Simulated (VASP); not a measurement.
# Gd (Gadolinium): magnetic moments, functional by functional

How much do the magnetic moments of Gd (Gadolinium) depend on the functional? The starting structure is a measured crystal structure from the Crystallography Open Database. The reference starts from ferromagnetic moments.

Method: Kohn-Sham DFT with plane waves and PAW; PBEsol, LDA, PBE, r2SCAN and PBEsol + spin-orbit coupling, in VASP 6.6.1.

## Step 1: The starting structure

It takes space group P6_3/mmc (No. 194, hexagonal). The conventional cell has a = 3.636 Å, b = 3.636 Å, c = 5.783 Å, α = 90.00°, β = 90.00°, γ = 120.00°. Nearest to Gd lie 12 Gd at 3.57 to 3.64 Å.

## Step 2: Run with PBEsol

PBEsol restores the gradient expansion of exchange and is tuned for the cells of solids.

INCAR reads:

```
SYSTEM = Gd
PREC = Accurate
ENCUT = 420
EDIFF = 1E-07
NELM = 200
ISMEAR = 1
SIGMA = 0.15
LREAL = .FALSE.
ALGO = Normal
GGA = PS
NBANDS = 35
ISPIN = 2
MAGMOM = 8.4 8.4
LASPH = .TRUE.
LMAXMIX = 6
AMIX = 0.2
BMIX = 1E-04
AMIX_MAG = 0.8
BMIX_MAG = 1E-04
LORBIT = 11
LWAVE = .FALSE.
LCHARG = .FALSE.
KPAR = 4
```

POSCAR reads:

```
Gd
1.0
    3.6360000000      0.0000000000      0.0000000000
   -1.8180000000      3.1488683682      0.0000000000
    0.0000000000      0.0000000000      5.7826000000
Gd
2
Direct
    0.6666666667      0.3333333333      0.7500000000
    0.3333333333      0.6666666667      0.2500000000
```

KPOINTS reads:

```
Automatic mesh
0
Gamma
14 14 8
0 0 0
```

The projector-augmented-wave data sets are Gd (PBE family, release 64).

Run with:

```
> mpirun -np 4 vasp_std
```

Output:

```text
[banner, memory and clock lines left out]
running    4 mpi-ranks, on    1 nodes
 distrk:  each k-point on    1 cores,    4 groups
 distr:  one band on    1 cores,    1 groups

 POSCAR found type information on POSCAR Gd
 POSCAR found :  1 types and       2 ions
|                                                                             |
|               ----> ADVICE to this user running VASP <----                  |
|                                                                             |
|     You enforced a specific xc type in the INCAR file but a different       |
|     [... a line on the potential file left out ...]
|     I HOPE YOU KNOW WHAT YOU ARE DOING!                                     |
|                                                                             |

 LDA part: xc-table for (Slater+PW92), standard interpolation
 POSCAR, INCAR and KPOINTS ok, starting setup
 FFT: planning ... GRIDC
 FFT: planning ... GRID_SOFT
 FFT: planning ... GRID
 WAVECAR not read
 entering main loop
       N       E                     dE             d eps       ncg     rms          rms(c)
DAV:   1     0.237297934560E+03    0.23730E+03   -0.10650E+04 24565   0.420E+03
DAV:   2     0.331333978473E+02   -0.20416E+03   -0.17821E+03 23505   0.385E+02
DAV:   3    -0.116610408829E+02   -0.44794E+02   -0.43036E+02 26431   0.136E+02
DAV:   4    -0.190934653985E+02   -0.74324E+01   -0.73496E+01 32246   0.478E+01
DAV:   5    -0.199332488134E+02   -0.83978E+00   -0.83611E+00 32296   0.161E+01    0.524E+01
DAV:   6    -0.234223781709E+02   -0.34891E+01   -0.77809E+00 26702   0.752E+01    0.374E+01
DAV:   7    -0.239773561730E+02   -0.55498E+00   -0.15534E+00 30581   0.160E+01    0.446E+01
DAV:   8    -0.240043858738E+02   -0.27030E-01   -0.21689E-01 32696   0.305E+00    0.591E+01
DAV:   9    -0.240275651273E+02   -0.23179E-01   -0.37440E-02 30037   0.168E+00    0.333E+01
DAV:  10    -0.240216184298E+02    0.59467E-02   -0.81874E-02 25694   0.381E+00    0.358E+00
DAV:  11    -0.240227472327E+02   -0.11288E-02   -0.78174E-03 31370   0.479E-01    0.393E+00
DAV:  12    -0.240228651423E+02   -0.11791E-03   -0.30101E-04 27405   0.143E-01    0.308E+00
DAV:  13    -0.240228705530E+02   -0.54107E-05   -0.23909E-04 26144   0.160E-01    0.192E+00
DAV:  14    -0.240228409132E+02    0.29640E-04   -0.49016E-04 24455   0.234E-01    0.656E-02
DAV:  15    -0.240228508416E+02   -0.99284E-05   -0.80662E-05 30311   0.532E-02    0.165E-01
DAV:  16    -0.240228505210E+02    0.32064E-06   -0.28506E-06 27421   0.104E-02    0.138E-01
DAV:  17    -0.240228505750E+02   -0.53990E-07   -0.41332E-07 22050   0.722E-03
   1 F= -.24022851E+02 E0= -.24025453E+02  d E =0.780627E-02  mag=    15.3552
```

Elapsed: 2.8 min, on 4 MPI ranks of Intel Xeon Platinum 8488C (Sapphire Rapids), shared host; peak memory 1.6 GiB; 11 min of CPU time.

Lines that name or quote the potential files are left out of all logs, and their timing lines are given in words.

From OUTCAR (step 2):

```text
ion  position               nearest neighbor table
   1  0.667  0.333  0.750-
   2  0.333  0.667  0.250-

  LATTYP: Found a hexagonal cell.
 ALAT       =     3.6360000000
 C/A-ratio  =     1.5903740374

 Subroutine GETGRP returns: Found 24 space group operations
 (whereof 12 operations were pure point group operations)

The static configuration has the point symmetry D_3d.
 The point group associated with its full space group is D_6h.

 Found    120 irreducible k-points:

   k-points           NKPTS =    120   k-points in BZ     NKDIM =    120   number of bands    NBANDS=     35

   dimension x,y,z NGX =    24 NGY =   24 NGZ =   40
   dimension x,y,z NGXF=    48 NGYF=   48 NGZF=   80

   ENCUT  =  420.0 eV  30.87 Ry    5.56 a.u.   6.08  6.08  9.66*2*pi/ulx,y,z

   NELECT =      36.0000    total number of electrons

 k-points in reciprocal lattice and weights: Automatic mesh
   0.00000000  0.00000000  0.00000000       0.001
   0.07142857  0.00000000  0.00000000       0.004
   0.14285714 -0.00000000  0.00000000       0.004
   0.21428571 -0.00000000  0.00000000       0.004
   0.28571429  0.00000000  0.00000000       0.004
   0.35714286 -0.00000000  0.00000000       0.004
   0.42857143 -0.00000000  0.00000000       0.004
   0.50000000  0.00000000  0.00000000       0.002
   0.07142857  0.07142857  0.00000000       0.004
[...]
0.28571429  0.28571429  0.50000000       0.004
   0.35714286  0.28571429  0.50000000       0.004

 average (electrostatic) potential at core
       1 -42.8522       2 -42.8522

 E-fermi :   2.8104

 spin component 1
 k-point     1 :       0.0000    0.0000    0.0000
  band No.  band energies     occupation
    ...
     20      -1.9615      1.00000
     21      -1.9615      1.00000
     22      -1.9315      1.00000
     23      -1.9264      1.00000
     24       0.3192      1.00000
     25       3.8566     -0.00000
     26       4.1170     -0.00000
     27       4.1170     -0.00000
     28       4.2867     -0.00000
     29       4.7445     -0.00000
    ...

 k-point     2 :       0.0714    0.0000    0.0000
  band No.  band energies     occupation
    ...
     20      -1.9651      1.00000
     21      -1.9629      1.00000
     22      -1.9366      1.00000
     23      -1.9310      1.00000
     24       0.4388      1.00000
     25       3.6869     -0.00000
     26       3.8081     -0.00000
     27       4.2368     -0.00000
     28       4.5191     -0.00000
     29       4.6302     -0.00000
    ...

 k-point     3 :       0.1429   -0.0000    0.0000
  band No.  band energies     occupation
    ...
     20      -1.9706      1.00000
     21      -1.9498      1.00000
     22      -1.9395      1.00000
     23      -1.8024      1.00000
     24       0.7647      1.00000
     25       3.2566     -0.00011
     26       3.3623     -0.00000
     27       4.2955     -0.00000
     28       4.5899     -0.00000
     29       4.8542     -0.00000
    ...

 k-point     4 :       0.2143   -0.0000    0.0000
  band No.  band energies     occupation
    ...
     21      -1.9697      1.00000
     22      -1.9421      1.00000
     23      -1.2783      1.00000
     24       1.1738      1.00000
     25       2.7284      0.89493
     26       2.9552     -0.02110
     27       3.9745     -0.00000
     28       4.5455     -0.00000
     29       4.6018     -0.00000
     30       5.1574     -0.00000
    ...

 k-point     5 :       0.2857    0.0000    0.0000
  band No.  band energies     occupation
    ...
     22      -1.9412      1.00000
     23      -0.6426      1.00000
     24       1.4002      1.00000
     25       2.2301      1.00000
     26       2.7413      0.84778
     27       3.8657     -0.00000
     28       4.2774     -0.00000
     29       4.2962     -0.00000
     30       5.9066      0.00000
     31       5.9191      0.00000
    ...

 k-point     6 :       0.3571   -0.0000    0.0000
  band No.  band energies     occupation
    ...
     22      -1.9397      1.00000
     23      -0.0143      1.00000
     24       1.3168      1.00000
     25       1.8350      1.00000
     26       2.6832      1.00133
     27       4.0555     -0.00000
     28       4.0711     -0.00000
     29       4.1149     -0.00000
     30       6.6791      0.00000
     31       6.7757      0.00000
    ...

  Total       -1.0234587     -1.0234587     -0.9410227      0.0000000     -0.0000000      0.0000000
  in kB      -24.7673397    -24.7673397    -22.7724170      0.0000000     -0.0000000      0.0000000
  external PRESSURE =     -24.1023655 kB  Pullay stress =       0.0000000 kB

  energy-cutoff  :      420.00
  volume of cell :       66.21
      direct lattice vectors                 reciprocal lattice vectors
     3.636000000  0.000000000  0.000000000     0.275027503  0.158787203  0.000000000
    -1.818000000  3.148868368  0.000000000     0.000000000  0.317574405  0.000000000
     0.000000000  0.000000000  5.782600000     0.000000000  0.000000000  0.172932591

 POSITION                                       TOTAL-FORCE (eV/Angst)
 -----------------------------------------------------------------------------------
      1.81800      1.04962      4.33695        -0.000000     -0.000000      0.000000
     -0.00000      2.09925      1.44565         0.000000      0.000000      0.000000
 -----------------------------------------------------------------------------------
    total drift:                                0.000000     -0.000000      0.000000

  FREE ENERGIE OF THE ION-ELECTRON SYSTEM (eV)
  ---------------------------------------------------
  free  energy   TOTEN  =       -24.0228505750 eV

  energy  without entropy=      -24.0306568479  energy(sigma->0) =      -24.02545267

 total charge
# of ion       s       p       d       f       tot
--------------------------------------------------
    1        2.072   5.545   0.576   6.974  15.167
    2        2.072   5.545   0.576   6.974  15.167
--------------------------------------------------
tot          4.144  11.090   1.152  13.948  30.334

 magnetization (x)
# of ion       s       p       d       f       tot
--------------------------------------------------
    1        0.005  -0.042   0.229   6.829   7.021
    2        0.005  -0.042   0.229   6.829   7.021
--------------------------------------------------
tot          0.009  -0.084   0.458  13.658  14.041

[... 6 further parts left out ...]
```

The PAW data sets were made with PBE, which is usual practice but a small mismatch for other functionals. At this level the cell is under a tension of 2.4 GPa, so at these settings it is away from equilibrium.

PBEsol: the moments inside the Gd spheres have a mean size of 7.02 μB, and the cell carries 15.36 μB, with no gap.

## Step 3: Run with LDA

LDA, the lowest rung, knows the local density alone.

INCAR: that of step 2 with these lines changed.

```diff
@@ -9,3 +9,3 @@
 ALGO = Normal
-GGA = PS
+GGA = CA
 NBANDS = 35
```

POSCAR is that of step 2.

KPOINTS is that of step 2.

Run with:

```
> mpirun -np 4 vasp_std
```

Output:

```text
[banner, memory and clock lines left out]
running    4 mpi-ranks, on    1 nodes
[...]
[... a notice as in an earlier step ...]

 LDA part: xc-table for (Slater(with rela. corr.)+CA(PZ))
 , standard interpolation
 POSCAR, INCAR and KPOINTS ok, starting setup
[...]
entering main loop
       N       E                     dE             d eps       ncg     rms          rms(c)
DAV:   1     0.234879354689E+03    0.23488E+03   -0.10647E+04 24608   0.420E+03
DAV:   2     0.326654835948E+02   -0.20221E+03   -0.17687E+03 23475   0.382E+02
DAV:   3    -0.116231327894E+02   -0.44289E+02   -0.42492E+02 26446   0.135E+02
DAV:   4    -0.190823067647E+02   -0.74592E+01   -0.73744E+01 32277   0.480E+01
[...]
DAV:  30    -0.232198561772E+02    0.58930E-06   -0.37601E-07 16136   0.861E-03    0.161E-01
DAV:  31    -0.232198552339E+02    0.94323E-06   -0.10649E-06 19780   0.163E-02    0.110E-01
DAV:  32    -0.232198552177E+02    0.16223E-07   -0.19672E-07 18113   0.386E-03
   1 F= -.23219855E+02 E0= -.23222245E+02  d E =0.716798E-02  mag=    14.8436
```

Wall time 5.4 min (4 MPI ranks); peak memory 1.5 GiB.

Parts of OUTCAR (step 3):

```text
  Total       -1.8186559     -1.8186559     -1.8165520      0.0000000      0.0000000     -0.0000000
  in kB      -44.0108323    -44.0108323    -43.9599180      0.0000000      0.0000000     -0.0000000
  external PRESSURE =     -43.9938609 kB  Pullay stress =       0.0000000 kB

 POSITION                                       TOTAL-FORCE (eV/Angst)
 -----------------------------------------------------------------------------------
      1.81800      1.04962      4.33695         0.000000      0.000000      0.000000
     -0.00000      2.09925      1.44565         0.000000     -0.000000      0.000000
 -----------------------------------------------------------------------------------
    total drift:                                0.000000     -0.000000      0.000000

  FREE ENERGIE OF THE ION-ELECTRON SYSTEM (eV)
  ---------------------------------------------------
  free  energy   TOTEN  =       -23.2198552177 eV

  energy  without entropy=      -23.2270231995  energy(sigma->0) =      -23.22224454

 magnetization (x)
# of ion       s       p       d       f       tot
--------------------------------------------------
    1        0.005  -0.035   0.180   6.765   6.915
    2        0.005  -0.035   0.180   6.765   6.915
--------------------------------------------------
tot          0.009  -0.071   0.361  13.530  13.830

[... 2 parts as in an earlier step ...]

[... 1 further part left out ...]
[key lines of the parts left out:]
E-fermi :   2.6431
```

LDA: the moments inside the Gd spheres have a mean size of 6.92 μB, and the cell carries 14.84 μB, with no gap.

## Step 4: Run with PBE

PBE, the usual starting point, adds the gradient of the density.

INCAR: that of step 3 with these lines changed.

```diff
@@ -9,3 +9,3 @@
 ALGO = Normal
-GGA = CA
+GGA = PE
 NBANDS = 35
```

POSCAR is that of step 3.

KPOINTS is that of step 3.

Run with:

```
> mpirun -np 4 vasp_std
```

Output:

```text
[banner, memory and clock lines left out]
running    4 mpi-ranks, on    1 nodes
[...]
LDA part: xc-table for (Slater+PW92), standard interpolation
 POSCAR, INCAR and KPOINTS ok, starting setup
[...]
entering main loop
       N       E                     dE             d eps       ncg     rms          rms(c)
DAV:   1     0.238165355006E+03    0.23817E+03   -0.10659E+04 24586   0.421E+03
DAV:   2     0.342157353935E+02   -0.20395E+03   -0.17818E+03 23422   0.386E+02
DAV:   3    -0.107295963701E+02   -0.44945E+02   -0.43095E+02 26437   0.135E+02
DAV:   4    -0.182023359020E+02   -0.74727E+01   -0.73911E+01 32291   0.475E+01
[...]
DAV:  18    -0.233842512841E+02    0.19836E-07   -0.57571E-06 23088   0.119E-02    0.263E-02
DAV:  19    -0.233842514653E+02   -0.18126E-06   -0.33254E-07 20733   0.490E-03    0.145E-02
DAV:  20    -0.233842515161E+02   -0.50805E-07   -0.41039E-08 11690   0.305E-03
   1 F= -.23384252E+02 E0= -.23386595E+02  d E =0.703035E-02  mag=    15.3868
```

Run time: 3.7 min. Hardware: 4 MPI ranks; peak memory 1.6 GiB; 13 min of CPU time.

From OUTCAR (step 4):

```text
  Total       -0.1201488     -0.1201488      0.0042838      0.0000000      0.0000000      0.0000000
  in kB       -2.9075581     -2.9075581      0.1036675      0.0000000      0.0000000      0.0000000
  external PRESSURE =      -1.9038162 kB  Pullay stress =       0.0000000 kB

 POSITION                                       TOTAL-FORCE (eV/Angst)
 -----------------------------------------------------------------------------------
      1.81800      1.04962      4.33695        -0.000000      0.000000      0.000000
     -0.00000      2.09925      1.44565         0.000000     -0.000000      0.000000
 -----------------------------------------------------------------------------------
    total drift:                                0.000000     -0.000000      0.000000

  FREE ENERGIE OF THE ION-ELECTRON SYSTEM (eV)
  ---------------------------------------------------
  free  energy   TOTEN  =       -23.3842515161 eV

  energy  without entropy=      -23.3912818704  energy(sigma->0) =      -23.38659497

 magnetization (x)
# of ion       s       p       d       f       tot
--------------------------------------------------
    1        0.004  -0.050   0.232   6.835   7.021
    2        0.004  -0.050   0.232   6.835   7.021
--------------------------------------------------
tot          0.008  -0.100   0.463  13.670  14.041

[... 2 parts as in an earlier step ...]

[... 1 further part left out ...]
[key lines of the parts left out:]
E-fermi :   2.9603
```

PBE: the moments inside the Gd spheres have a mean size of 7.02 μB, and the cell carries 15.39 μB, with no gap.

## Step 5: Run with r2SCAN

r2SCAN adds the kinetic-energy density, costs more than a GGA and is run with LASPH.

INCAR: that of step 4 with these lines changed.

```diff
@@ -9,3 +9,4 @@
 ALGO = Normal
-GGA = PE
+METAGGA = R2SCAN
+LASPH = .TRUE.
 NBANDS = 35
@@ -13,3 +14,2 @@
 MAGMOM = 8.4 8.4
-LASPH = .TRUE.
 LMAXMIX = 6
```

POSCAR is that of step 4.

KPOINTS is that of step 4.

Run with:

```
> mpirun -np 4 vasp_std
```

Output:

```text
[banner, memory and clock lines left out]
running    4 mpi-ranks, on    1 nodes
[...]
[... a notice as in an earlier step ...]

 LDA part: xc-table for (None), standard interpolation
 POSCAR, INCAR and KPOINTS ok, starting setup
[...]
entering main loop
       N       E                     dE             d eps       ncg     rms          rms(c)
DAV:   1     0.190458391945E+03    0.19046E+03   -0.11055E+04 24548   0.427E+03
DAV:   2    -0.319485963125E+02   -0.22241E+03   -0.19389E+03 23403   0.429E+02
DAV:   3    -0.786267524334E+02   -0.46678E+02   -0.45095E+02 27141   0.143E+02
DAV:   4    -0.874165375789E+02   -0.87898E+01   -0.86691E+01 32672   0.530E+01
[...]
DAV:  20    -0.821484775348E+02   -0.44290E-06   -0.10005E-06 22933   0.737E-03    0.127E-02
DAV:  21    -0.821484771232E+02    0.41160E-06   -0.10708E-07 13912   0.300E-03    0.106E-02
DAV:  22    -0.821484770907E+02    0.32536E-07   -0.29527E-08 10748   0.243E-03
   1 F= -.82148477E+02 E0= -.82148506E+02  d E =0.870345E-04  mag=    15.8250
```

It took 9.3 min on 4 MPI ranks; peak memory 1.6 GiB.

(Continued in part 2 of 2.)

[Lines on the potential files, build, host, timing and source positions are cut from VASP's logs without a mark.]

[Logs are printed without paths, hosts, clocks, repeated set-up lines and the standing remarks that a program may print on its own settings, such as how far it seeks lower states.]

[Hosts, paths, dates, database ids (printed as entryN), source tags and the programs' standing remarks are cut or masked in the printed files.]
